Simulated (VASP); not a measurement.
# Lu3Cd (Pm-3m) in VASP: notebook, part 3 of 3

VASP 6.6.1. Earlier steps stand in the parts before.

## Step 6: Relaxation of cell and atoms, LDA

This run uses another cell than the first one, of 26.96 Å³/atom, 1.132 times its volume.

INCAR

```
SYSTEM = Lu3Cd
ALGO = Normal
EDIFF = 1E-6
EDIFFG = -0.03
ENCUT = 600
GGA = CA
IBRION = 2
ISIF = 3
ISMEAR = -1
LASPH = .TRUE.
LCHARG = .FALSE.
LREAL = .FALSE.
LWAVE = .FALSE.
NELM = 100
NSW = 50
PREC = Accurate
SIGMA = 0.1
```

KPOINTS

```
k-points
0
G
  5 5 5
  0 0 0
```

POSCAR

```
Lu3Cd
1.0
    4.7600000000      0.0000000000      0.0000000000
    0.0000000000      4.7600000000      0.0000000000
    0.0000000000      0.0000000000      4.7600000000
Cd Lu
1 3
Direct
    0.0000000000      0.0000000000      0.0000000000
    0.0000000000      0.5000000000      0.5000000000
    0.5000000000      0.0000000000      0.5000000000
    0.5000000000      0.5000000000      0.0000000000
```

Potentials or basis: VASP PAW PBE potentials, release 64 (Cd, Lu).

Started as:

```sh
cat potpaw_PBE.64/Cd/POTCAR potpaw_PBE.64/Lu/POTCAR > POTCAR
mpirun -np 1 vasp_std > vasp.out
```

OUTCAR:

```text
SYSTEM = Lu3Cd
   EDIFF = 1E-6
   EDIFFG = -0.03
   ENCUT = 600
   GGA = CA
   IBRION = 2
   ISIF = 3
   ISMEAR = -1
   LASPH = .TRUE.
   LREAL = .FALSE.
   NELM = 100
   NSW = 50
   PREC = Accurate

 ion  position               nearest neighbor table
   1  0.000  0.000  0.000-   2 3.37   3 3.37   4 3.37   2 3.37   3 3.37   2 3.37   4 3.37   2 3.37
                             3 3.37   4 3.37   3 3.37   4 3.37
   2  0.000  0.500  0.500-   1 3.37   3 3.37   4 3.37   1 3.37   4 3.37   1 3.37   3 3.37   1 3.37
                             3 3.37   4 3.37   4 3.37   3 3.37
   3  0.500  0.000  0.500-   1 3.37   2 3.37   4 3.37   1 3.37   4 3.37   2 3.37   4 3.37   4 3.37
                             1 3.37   2 3.37   1 3.37   2 3.37
   4  0.500  0.500  0.000-   1 3.37   2 3.37   3 3.37   2 3.37   3 3.37   1 3.37   3 3.37   3 3.37
                             1 3.37   2 3.37   2 3.37   1 3.37

  LATTYP: Found a simple cubic cell.
 ALAT       =     4.7600000000

  Lattice vectors:

 A1 = (   4.7600000000,   0.0000000000,   0.0000000000)
 A2 = (   0.0000000000,   4.7600000000,   0.0000000000)
 A3 = (   0.0000000000,   0.0000000000,   4.7600000000)

Analysis of symmetry for initial positions (statically):
=====================================================================
 Subroutine PRICEL returns:
 Original cell was already a primitive cell.

 Routine SETGRP: Setting up the symmetry group for a
 simple cubic supercell.

 Subroutine GETGRP returns: Found 48 space group operations
 (whereof 48 operations were pure point group operations)
 out of a pool of 48 trial point group operations.

The static configuration has the point symmetry O_h .

Analysis of symmetry for dynamics (positions and initial velocities):
=====================================================================
 Subroutine PRICEL returns:
 Original cell was already a primitive cell.

 Routine SETGRP: Setting up the symmetry group for a
 simple cubic supercell.

 Subroutine GETGRP returns: Found 48 space group operations
 (whereof 48 operations were pure point group operations)
 out of a pool of 48 trial point group operations.

The dynamic configuration has the point symmetry O_h .

 Subroutine INISYM returns: Found 48 space group operations
 (whereof 48 operations are pure point group operations),
 and found     1 'primitive' translations

----------------------------------------------------------------------------------------

                                     Primitive cell

  volume of cell :     107.8502

  direct lattice vectors                    reciprocal lattice vectors
     4.760000000  0.000000000  0.000000000     0.210084034  0.000000000  0.000000000
     0.000000000  4.760000000  0.000000000     0.000000000  0.210084034  0.000000000
     0.000000000  0.000000000  4.760000000     0.000000000  0.000000000  0.210084034

  length of vectors
     4.760000000  4.760000000  4.760000000     0.210084034  0.210084034  0.210084034

  position of ions in fractional coordinates (direct lattice)
     0.000000000  0.000000000  0.000000000
     0.000000000  0.500000000  0.500000000
     0.500000000  0.000000000  0.500000000
     0.500000000  0.500000000  0.000000000

  ion indices of the primitive-cell ions
   primitive index   ion index
                 1           1
                 2           2
                 3           3
                 4           4

----------------------------------------------------------------------------------------

 KPOINTS: k-points

Automatic generation of k-mesh.
 Grid dimensions read from file:
 generate k-points for:    5    5    5

 Generating k-lattice:

  Cartesian coordinates                     Fractional coordinates (reciprocal lattice)
     0.042016807  0.000000000  0.000000000     0.200000000  0.000000000  0.000000000
     0.000000000  0.042016807  0.000000000     0.000000000  0.200000000  0.000000000
     0.000000000  0.000000000  0.042016807     0.000000000  0.000000000  0.200000000

  Length of vectors
     0.042016807  0.042016807  0.042016807

  Shift w.r.t. Gamma in fractional coordinates (k-lattice)
     0.000000000  0.000000000  0.000000000

 Subroutine IBZKPT returns following result:
 ===========================================

 Found     10 irreducible k-points:

 Following reciprocal coordinates:
            Coordinates               Weight
  0.000000  0.000000  0.000000      1.000000
  0.200000  0.000000  0.000000      6.000000
  0.400000  0.000000  0.000000      6.000000
  0.200000  0.200000  0.000000     12.000000
  0.400000  0.200000  0.000000     24.000000
  0.400000  0.400000  0.000000     12.000000
  0.200000  0.200000  0.200000      8.000000
  0.400000  0.200000  0.200000     24.000000
  0.400000  0.400000  0.200000     24.000000
  0.400000  0.400000  0.400000      8.000000
   k-points           NKPTS =     10   k-points in BZ     NKDIM =     10   number of bands    NBANDS=     52
   number of dos      NEDOS =    301   number of ions     NIONS =      4
   total plane-waves  NPLWV =  64000
   dimension x,y,z NGX =    40 NGY =   40 NGZ =   40
   dimension x,y,z NGXF=    80 NGYF=   80 NGZF=   80
   ions per type =               1   3
   NGX,Y,Z   is equivalent  to a cutoff of  13.97, 13.97, 13.97 a.u.
   NGXF,Y,Z  is equivalent  to a cutoff of  27.94, 27.94, 27.94 a.u.
 SYSTEM =  Lu3Cd
   PREC   = accura    normal or accurate (medium, high low for compatibility)
   ISTART =      0    job   : 0-new  1-cont  2-samecut
   ICHARG =      2    charge: 1-file 2-atom 10-const
   ISPIN  =      1    spin polarized calculation?
   LNONCOLLINEAR =      F non collinear calculations
   LSORBIT =      F    spin-orbit coupling
   LASPH  =      T    aspherical Exc in radial PAW
   ENCUT  =  600.0 eV  44.10 Ry    6.64 a.u.   9.51  9.51  9.51*2*pi/ulx,y,z
   NELM   =    100;   NELMIN=  2; NELMDL= -5     # of ELM steps
   EDIFF  = 0.1E-05   stopping-criterion for ELM
   LREAL  =      F    real-space projection
   EDIFFG = -.3E-01   stopping-criterion for IOM
   NSW    =     50    number of steps for IOM
   IBRION =      2    ionic relax: 0-MD 1-quasi-New 2-CG
   NFREE  =      1    steps in history (QN), initial steepest desc. (CG)
   ISIF   =      3    stress and relaxation
   ISYM   =      2    0-nonsym 1-usesym 2-fastsym
   POTIM  = 0.5000    time-step for ionic-motion
   TEBEG  =    0.0;   TEEND  =   0.0 temperature during run
   PSTRESS=    0.0 pullay stress
   NELECT =      87.0000    total number of electrons
   NUPDOWN=      -1.0000    fix difference up-down
   EMIN   =  10.00;   EMAX   =-10.00  energy-range for DOS
   EFERMI =   0.00;   METHOD = LEGACY
   ISMEAR =    -1;   SIGMA  =   0.10  broadening in eV -4-tet -1-fermi 0-gaus
   EFERMI_NEDOS =   21; number of points for ismear=-14 and -15
   IALGO  =     38    algorithm
   IMIX   =      4    mixing-type and parameters
     AMIX     =   0.40;   BMIX     =  1.00
     AMIX_MAG =   1.60;   BMIX_MAG =  1.00
  volume/ion in A,a.u.               =      26.96       181.95
  Fermi-wavevector in a.u.,A,eV,Ry     =   1.523963  2.879872 31.599012  2.322462
  Thomas-Fermi vector in A             =   2.632334
   LORBIT       =      0    0 simple, 1 ext, 2 COOP (PROOUT), +10 PAW based schemes
   GGA     = CA    functional components
   LHFCALC =     F    Hartree Fock is set to
   AEXX    =    0.0000 exact exchange contribution
   IVDW    =     0    specifies the selected vdW correction
   LEPSILON=     F    determine dielectric tensor
   LRPA    =     F    only Hartree local field effects (RPA)
 conjugate gradient relaxation of ions
 non-spin polarized calculation
  energy-cutoff  :      600.00
  volume of cell :      107.85
 maximum number of plane-waves:      3695
 NGX is ok and might be reduce to    40
   NGX = 19   NGY = 19   NGZ = 19

--------------------------------------- Ionic step        1  -------------------------------------------

 number of electron      86.9999976 magnetization

 Free energy of the ion-electron system (eV)
  ---------------------------------------------------
  ext. energy  EPLUGINS =         0.00000000
  ---------------------------------------------------
  free energy    TOTEN  =       -17.38385455 eV

  energy without entropy =      -17.21349695  energy(sigma->0) =      -17.29867575

------------------------ aborting loop because EDIFF is reached ----------------------------------------

  FORCE on cell =-STRESS in cart. coord.  units (eV):
  Direction    XX          YY          ZZ          XY          YZ          ZX
  --------------------------------------------------------------------------------------
  -------------------------------------------------------------------------------------
  Total       -3.8438359     -3.8438359     -3.8438359     -0.0000000     -0.0000000      0.0000000
  in kB      -57.1024267    -57.1024267    -57.1024267     -0.0000000     -0.0000000      0.0000000
  external PRESSURE =     -57.1024267 kB  Pullay stress =       0.0000000 kB
[... 137 lines left out ...]
  energy  without entropy=      -17.4625725476  energy(sigma->0) =      -17.54071362

--------------------------------------- Ionic step        5  -------------------------------------------

 number of electron      87.0000017 magnetization

 Free energy of the ion-electron system (eV)
  ---------------------------------------------------
  ext. energy  EPLUGINS =         0.00000000
  ---------------------------------------------------
  free energy    TOTEN  =       -17.61933366 eV

  energy without entropy =      -17.46247578  energy(sigma->0) =      -17.54090472

 E-fermi :   2.5388     XC(G=0): -11.7107

 val. band max:        2.5309517141   @ k =   0.4000   0.0000   0.0000
 cond. band min:       2.6430265361   @ k =   0.4000   0.2000   0.2000
 fundamental gap:      0.1120748220
 Fermi energy:         2.5388462400

 k-point     1 :       0.0000    0.0000    0.0000
  band No.  band energies     occupation
      1     -53.3119      2.00000
      2     -53.2387      2.00000
      3     -53.2387      2.00000
      4     -24.4901      2.00000
      5     -24.4901      2.00000
      6     -24.4901      2.00000
[... 570 lines left out ...]
  FREE ENERGIE OF THE ION-ELECTRON SYSTEM (eV)
  ---------------------------------------------------
  free  energy   TOTEN  =       -17.6193336555 eV

  energy  without entropy=      -17.4624757762  energy(sigma->0) =      -17.54090472

 reached required accuracy - stopping structural energy minimisation
```

OSZICAR:

```text
N       E                     dE             d eps       ncg     rms          rms(c)
DAV:   1     0.862739877095E+03    0.86274E+03   -0.34030E+04  1516   0.595E+03
DAV:   2     0.119651037751E+03   -0.74309E+03   -0.70762E+03  1344   0.952E+02
DAV:   3    -0.472307406402E+00   -0.12012E+03   -0.11732E+03  1128   0.237E+02
[... 63 lines left out ...]
DAV:   5    -0.176187361589E+02   -0.42122E-02   -0.82869E-03  1760   0.291E-01    0.144E-01
DAV:   6    -0.176192521963E+02   -0.51604E-03   -0.10936E-03  1504   0.290E-01    0.124E-02
DAV:   7    -0.176193265954E+02   -0.74399E-04   -0.33550E-04  1784   0.564E-02    0.157E-02
DAV:   8    -0.176193312241E+02   -0.46287E-05   -0.13183E-05  1196   0.160E-02    0.913E-03
DAV:   9    -0.176193336280E+02   -0.24038E-05   -0.73646E-06  1336   0.192E-02    0.699E-04
DAV:  10    -0.176193336555E+02   -0.27499E-07   -0.58723E-07   612   0.535E-03
   5 F= -.17619334E+02 E0= -.17540905E+02  d E =-.478961E-03
```

It took 8 min on 1 thread of Oxide Virtual Turin-like, shared host; peak memory 0.21 GiB.

What came out:

| Property | Result |
| --- | --- |
| Free energy | -17.6193 eV |
| Relaxed volume | 24.00 Å³/atom |
| Relaxed cell | a = 4.579 Å, b = 4.579 Å, c = 4.579 Å, α = 90.00°, β = 90.00°, γ = 90.00° |
| Space group after relaxing (to 0.05 Å) | Pm-3m (No. 221) |
| Energy gained by relaxing | 58.9 meV/atom |
| Ionic steps | 5 |
| Pressure after relaxing | -0.1 GPa |

Step by step:
```csv
step,energy change (eV),largest force (eV/Å),pressure (GPa),volume (Å³)
1,0.0000,0.0000,-5.71,107.85
2,-0.2238,0.0000,1.39,93.54
3,-0.2354,0.0000,-0.22,95.71
4,-0.2350,0.0000,0.29,95.41
5,-0.2355,0.0000,-0.07,95.99
```

Final structure:
```xyz
4
Lattice="4.5788 0.0000 0.0000 0.0000 4.5788 0.0000 0.0000 0.0000 4.5788" Properties=species:S:1:pos:R:3 pbc="T T T"
Cd    4.5788    4.5788    0.0000
Lu    0.0000    2.2894    2.2894
Lu    2.2894    4.5788    2.2894
Lu    2.2894    2.2894    0.0000
```

Caveat: the PAW data sets were made with another functional, which shifts forces and pressure a little; spin-orbit coupling is left out, which moves the levels of the heavy elements.

## Step 7: Overview

```csv
task,cell,k mesh,cutoff (eV),gap on the mesh (eV),pressure (GPa)
single point,"a = 4.568 Å, 4 atoms",5 × 5 × 5,520,none,0.4
single point,"a = 4.552 Å, 4 atoms",6 × 6 × 6,520,none,1.0
single point,"a = 4.568 Å, 4 atoms",6 × 6 × 6,520,none,0.3
single point,"a = 4.583 Å, 4 atoms",6 × 6 × 6,520,none,-0.3
relaxation of cell and atoms,"relaxed from a = 4.760 Å, 4 atoms",5 × 5 × 5,600,none,-0.1
```

Alike in all rows: level LDA; potentials or basis VASP PAW PBE potentials, release 64 (Cd, Lu); no spin polarisation; smearing fermi-dirac 0.1 eV.

Caveats: the PAW data sets were made with another functional, which shifts forces and pressure a little; spin-orbit coupling is left out, which moves the levels of the heavy elements.

Total energies depend on the potentials used, so only differences within one code and one set of settings carry meaning.
